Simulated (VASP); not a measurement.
# TaAlO3 (R-3) in VASP: relaxation of cell and atoms with PBE

Aim: the relaxation of cell and atoms of TaAlO3 with PBE.

Program: VASP 6.6.1. These are calculated values, not measurements. Logs are shortened: lines on timing, memory, paths and dates and some standing lists are left out, and cuts for length are marked.

### Step 1. Starting point

It takes space group R-3 (No. 148, trigonal). Conventional cell: a = 4.880 Å, b = 4.880 Å, c = 15.003 Å, α = 90.00°, β = 90.00°, γ = 120.00°. Ta (site symmetry 3) has 6 O at 2.15 to 2.17 Å as nearest neighbours. Al (site symmetry 3) is surrounded by 6 O at 1.85 to 2.00 Å. O (site symmetry 1) is surrounded by 2 Al at 1.85 to 2.00 Å.

The cell was built by a generator and needn't be a form met in nature.

### Step 2. Relaxation of cell and atoms, PBE

Contents of INCAR:

```
PREC = Accurate ; ENCUT = 520
EDIFF = 1E-6 ; ISMEAR = 0
SIGMA = 0.1 ; LREAL = False
LASPH = True ; NELM = 120
ALGO = Normal ; ISIF = 3
LWAVE = False ; LCHARG = False
GGA = PE ; IBRION = 2
NSW = 90 ; EDIFFG = -0.01
KPAR = 4
```

Contents of KPOINTS:

```
Automatic mesh
0
Gamma
  8 8 8
```

Contents of POSCAR:

```
TaAlO3
1.0
    2.4399558400      1.4087091600      5.0010000100
   -2.4399558400      1.4087091600      5.0010000100
    0.0000000000     -2.8174183200      5.0010000100
Ta Al O
2 2 6
Direct
    0.6571574000      0.6571574000      0.6571574000
    0.3428426000      0.3428426000      0.3428426000
    0.8464528700      0.8464528700      0.8464528700
    0.1535471300      0.1535471300      0.1535471300
    0.9368269100      0.2224826400      0.5608129200
    0.5608129200      0.9368269100      0.2224826400
    0.2224826400      0.5608129200      0.9368269100
    0.0631730900      0.7775173600      0.4391870800
    0.4391870800      0.0631730900      0.7775173600
    0.7775173600      0.4391870800      0.0631730900
```

Potentials or basis: VASP PAW PBE potentials, release 64 (Ta_pv, Al, O).

Command:

```
$ cat potpaw_PBE.64/Ta_pv/POTCAR potpaw_PBE.64/Al/POTCAR potpaw_PBE.64/O/POTCAR > POTCAR
$ mpirun -np 4 vasp_std > vasp.out
```

OUTCAR:

```text
PREC = Accurate
   ENCUT = 520
   EDIFF = 1E-6
   ISMEAR = 0
   LREAL = False
   LASPH = True
   NELM = 120
   ISIF = 3
   GGA = PE
   IBRION = 2
   NSW = 90
   EDIFFG = -0.01

 ion  position               nearest neighbor table
   1  0.657  0.657  0.657-   7 2.15   6 2.15   5 2.15   8 2.17  10 2.17   9 2.17   2 2.83   2 2.83
                             2 2.83   3 2.84
   2  0.343  0.343  0.343-  10 2.15   9 2.15   8 2.15   5 2.17   7 2.17   6 2.17   1 2.83   1 2.83
                             1 2.83   4 2.84
   3  0.846  0.846  0.846-   5 1.85   6 1.85   7 1.85   8 2.00  10 2.00   9 2.00   1 2.84   4 2.84
                             4 2.84   4 2.84
   4  0.154  0.154  0.154-   8 1.85   9 1.85  10 1.85   5 2.00   7 2.00   6 2.00   2 2.84   3 2.84
                             3 2.84   3 2.84
   5  0.937  0.222  0.561-   3 1.85   4 2.00   1 2.15   2 2.17
   6  0.561  0.937  0.222-   3 1.85   4 2.00   1 2.15   2 2.17
   7  0.222  0.561  0.937-   3 1.85   4 2.00   1 2.15   2 2.17
   8  0.063  0.778  0.439-   4 1.85   3 2.00   2 2.15   1 2.17
   9  0.439  0.063  0.778-   4 1.85   3 2.00   2 2.15   1 2.17
  10  0.778  0.439  0.063-   4 1.85   3 2.00   2 2.15   1 2.17

  LATTYP: Found a trigonal (rhomboedric) cell.
 ALAT       =     5.7400215242
 COS(alpha) =     0.6386176931

  Lattice vectors:

 A1 = (   2.4399558400,   1.4087091600,   5.0010000100)
 A2 = (  -2.4399558400,   1.4087091600,   5.0010000100)
 A3 = (   0.0000000000,  -2.8174183200,   5.0010000100)

Analysis of symmetry for initial positions (statically):
=====================================================================
 Subroutine PRICEL returns:
 Original cell was already a primitive cell.

 Routine SETGRP: Setting up the symmetry group for a
 trigonal (rhombohedral) supercell.

 Subroutine GETGRP returns: Found  6 space group operations
 (whereof  6 operations were pure point group operations)
 out of a pool of 12 trial point group operations.

The static configuration has the point symmetry S_6 .

Analysis of symmetry for dynamics (positions and initial velocities):
=====================================================================
 Subroutine PRICEL returns:
 Original cell was already a primitive cell.

 Routine SETGRP: Setting up the symmetry group for a
 trigonal (rhombohedral) supercell.

 Subroutine GETGRP returns: Found  6 space group operations
 (whereof  6 operations were pure point group operations)
 out of a pool of 12 trial point group operations.
[... 126 lines left out ...]
   TEBEG  =    0.0;   TEEND  =   0.0 temperature during run
   PSTRESS=    0.0 pullay stress
   NELECT =      64.0000    total number of electrons
   NUPDOWN=      -1.0000    fix difference up-down
   EMIN   =  10.00;   EMAX   =-10.00  energy-range for DOS
   EFERMI =   0.00;   METHOD = LEGACY
   ISMEAR =     0;   SIGMA  =   0.10  broadening in eV -4-tet -1-fermi 0-gaus
   EFERMI_NEDOS =   21; number of points for ismear=-14 and -15
   IALGO  =     38    algorithm
   IMIX   =      4    mixing-type and parameters
     AMIX     =   0.40;   BMIX     =  1.00
     AMIX_MAG =   1.60;   BMIX_MAG =  1.00
  volume/ion in A,a.u.               =      10.31        69.60
  Fermi-wavevector in a.u.,A,eV,Ry     =   1.396361  2.638740 26.528964  1.949824
  Thomas-Fermi vector in A             =   2.519723
   LORBIT       =      0    0 simple, 1 ext, 2 COOP (PROOUT), +10 PAW based schemes
   GGA     = PE    functional components
   LHFCALC =     F    Hartree Fock is set to
   AEXX    =    0.0000 exact exchange contribution
   IVDW    =     0    specifies the selected vdW correction
   LEPSILON=     F    determine dielectric tensor
   LRPA    =     F    only Hartree local field effects (RPA)
 conjugate gradient relaxation of ions
 non-spin polarized calculation
 Gauss-broadening in eV      SIGMA  =   0.10
  energy-cutoff  :      520.00
  volume of cell :      103.14
 maximum number of plane-waves:      2796
 NGX is ok and might be reduce to    48
   NGX = 21   NGY = 21   NGZ = 21

--------------------------------------- Ionic step        1  -------------------------------------------

 number of electron      63.9999996 magnetization

 Free energy of the ion-electron system (eV)
  ---------------------------------------------------
  ext. energy  EPLUGINS =         0.00000000
  ---------------------------------------------------
  free energy    TOTEN  =       -85.55346853 eV

  energy without entropy =      -85.52960845  energy(sigma->0) =      -85.54153849

------------------------ aborting loop because EDIFF is reached ----------------------------------------

  FORCE on cell =-STRESS in cart. coord.  units (eV):
  Direction    XX          YY          ZZ          XY          YZ          ZX
  --------------------------------------------------------------------------------------
  -------------------------------------------------------------------------------------
  Total        0.2252851      0.2252851      0.2848024      0.0000002      0.0000000      0.0000000
  in kB        3.4997072      3.4997072      4.4242815      0.0000036      0.0000000      0.0000000
  external PRESSURE =       3.8078986 kB  Pullay stress =       0.0000000 kB
[... 295 lines left out ...]
--------------------------------------- Ionic step        8  -------------------------------------------

 number of electron      63.9999995 magnetization

 Free energy of the ion-electron system (eV)
  ---------------------------------------------------
  ext. energy  EPLUGINS =         0.00000000
  ---------------------------------------------------
  free energy    TOTEN  =       -85.55603543 eV

  energy without entropy =      -85.53193436  energy(sigma->0) =      -85.54398489

 E-fermi :   7.3950     XC(G=0): -11.7284

 val. band max:        7.3938555080   @ k =   0.5000   0.3750   0.0000
 cond. band min:       7.4075707270   @ k =  -0.2500  -0.3750   0.1250
 fundamental gap:      0.0137152190
 Fermi energy:         7.3950359168

 k-point     1 :       0.0000    0.0000    0.0000
  band No.  band energies     occupation
      1     -28.2535      2.00000
      2     -28.2535      2.00000
      3     -28.1381      2.00000
      4     -27.9121      2.00000
      5     -27.6355      2.00000
      6     -27.6355      2.00000
[... 973 lines left out ...]
     37      11.4859      0.00000
     38      11.7964      0.00000

 [... further k-points ...]

------------------------ aborting loop because EDIFF is reached ----------------------------------------

  FORCE on cell =-STRESS in cart. coord.  units (eV):
  Direction    XX          YY          ZZ          XY          YZ          ZX
  --------------------------------------------------------------------------------------
  -------------------------------------------------------------------------------------
  Total       -0.0035188     -0.0035188     -0.0019320      0.0000002      0.0000000     -0.0000000
  in kB       -0.0545908     -0.0545908     -0.0299725      0.0000033      0.0000000     -0.0000000
  external PRESSURE =      -0.0463847 kB  Pullay stress =       0.0000000 kB
[... 25 lines left out ...]
  FREE ENERGIE OF THE ION-ELECTRON SYSTEM (eV)
  ---------------------------------------------------
  free  energy   TOTEN  =       -85.5560354312 eV

  energy  without entropy=      -85.5319343555  energy(sigma->0) =      -85.54398489

 reached required accuracy - stopping structural energy minimisation
```

OSZICAR:

```text
N       E                     dE             d eps       ncg     rms          rms(c)
DAV:   1     0.543586995805E+03    0.54359E+03   -0.35771E+04  6920   0.169E+03
[... 53 lines left out ...]
DAV:   3    -0.855560119551E+02    0.11266E-05   -0.20520E-06  5450   0.948E-03    0.355E-03
DAV:   4    -0.855560118363E+02    0.11877E-06   -0.95878E-07  4716   0.602E-03
   7 F= -.85556012E+02 E0= -.85543964E+02  d E =-.108581E-03
       N       E                     dE             d eps       ncg     rms          rms(c)
DAV:   1    -0.855559862918E+02    0.25663E-04   -0.94871E-03  6870   0.650E-01    0.155E-02
DAV:   2    -0.855560355756E+02   -0.49284E-04   -0.56981E-04  7104   0.139E-01    0.898E-03
DAV:   3    -0.855560354312E+02    0.14435E-06   -0.88836E-06  7820   0.158E-02
   8 F= -.85556035E+02 E0= -.85543985E+02  d E =-.235949E-04
```

CONTCAR:

```text
TaAlO3
   1.00000000000000
     2.4399656688631803    1.4087148191108636    5.0076139521593914
    -2.4399656553653655    1.4087148424897644    5.0076139521593914
    -0.0000000134978148   -2.8174296616006278    5.0076139521593914
  Ta              Al              O
     2     2     6
Direct
     0.6572313375410697    0.6572313375410697    0.6572313375410697
     0.3427686624589303    0.3427686624589303    0.3427686624589303
     0.8463935258204878    0.8463935258204878    0.8463935258204878
     0.1536064741795124    0.1536064741795124    0.1536064741795124
     0.9362784210212668    0.2233334417203705    0.5593574787992556
     0.5593574787992558    0.9362784210212668    0.2233334417203706
     0.2233334417203703    0.5593574787992558    0.9362784210212671
     0.0637215789787330    0.7766665582796295    0.4406425212007516
     0.4406425212007514    0.0637215789787332    0.7766665582796295
     0.7766665582796297    0.4406425212007513    0.0637215789787330

  0.00000000E+00  0.00000000E+00  0.00000000E+00
  0.00000000E+00  0.00000000E+00  0.00000000E+00
  0.00000000E+00  0.00000000E+00  0.00000000E+00
  0.00000000E+00  0.00000000E+00  0.00000000E+00
  0.00000000E+00  0.00000000E+00  0.00000000E+00
  0.00000000E+00  0.00000000E+00  0.00000000E+00
  0.00000000E+00  0.00000000E+00  0.00000000E+00
  0.00000000E+00  0.00000000E+00  0.00000000E+00
  0.00000000E+00  0.00000000E+00  0.00000000E+00
  0.00000000E+00  0.00000000E+00  0.00000000E+00
```

Wall time 11 min (4 MPI ranks of Intel Xeon Platinum 8259CL at 2.50GHz (Skylake/Cascade Lake), shared host); peak memory 0.54 GiB.

Results:

```
Free energy                            : -85.5560 eV
Relaxed volume                         : 10.33 Å³/atom
Relaxed cell                           : a = 5.746 Å, b = 5.746 Å, c = 5.746 Å, α = 50.26°, β = 50.26°, γ = 50.26°
Space group after relaxing (to 0.05 Å) : R-3 (No. 148)
Energy gained by relaxing              : 0.3 meV/atom
Ionic steps                            : 8
Pressure after relaxing                : 0.0 GPa
Largest force after relaxing           : 0.003 eV/Å
Band gap on the k mesh                 : none (metal or under the smearing width)
```

Forces on the atoms (eV/Å):
```
Ta   0.000  0.000  0.003
Ta   0.000  0.000 -0.003
Al   0.000  0.000  0.001
Al   0.000  0.000 -0.001
O   -0.001  0.000 -0.001
O    0.001  0.000 -0.001
O    0.000  0.001 -0.001
O    0.001  0.000  0.001
O   -0.001  0.000  0.001
O    0.000 -0.001  0.001
```

Step by step:
```
step  energy change (eV)  largest force (eV/Å)  pressure (GPa)  volume (Å³)
   1              0.0000                0.1014            0.38       103.14
   2             -0.0017                0.0429           -0.51       103.50
   3             -0.0017                0.0455           -0.43       103.47
   4             -0.0024                0.0248            0.14       103.22
   5             -0.0024                0.0207            0.03       103.27
   6             -0.0025                0.0116            0.01       103.27
   7             -0.0025                0.0165            0.00       103.27
   8             -0.0026                0.0034            0.00       103.27
```

Final structure:
```xyz
10
Lattice="2.4400 1.4087 5.0076 -2.4400 1.4087 5.0076 0.0000 -2.8174 5.0076" Properties=species:S:1:pos:R:3 pbc="T T T"
Ta    0.0000    0.0000    9.8735
Ta    0.0000    0.0000    5.1494
Al    0.0000    0.0000   12.7152
Al    0.0000    0.0000    2.3076
O     1.7396    0.0576    8.6079
O    -0.9197    1.4777    8.6079
O    -0.8199   -1.5353    8.6079
O    -1.7396   -0.0576    6.4149
O     0.9197   -1.4777    6.4149
O     0.8199    1.5353    6.4149
```

Levels at points of the mesh, in eV from the Fermi level:
```csv
k point,band 30,band 31,band 32,band 33,band 34,band 35
"(0.00, 0.00, 0.00)",-3.66,-0.39,0.81,0.81,1.28,1.28
"(0.50, 0.00, 0.00)",-3.81,-1.05,-0.29,0.06,2.50,2.67
"(0.50, 0.50, 0.00)",-3.99,-0.84,-0.39,0.20,2.58,2.66
"(0.50, 0.50, 0.50)",-3.94,0.41,0.89,0.89,1.60,1.60
```

Spin-orbit coupling is left out, which matters for the levels of Ta.
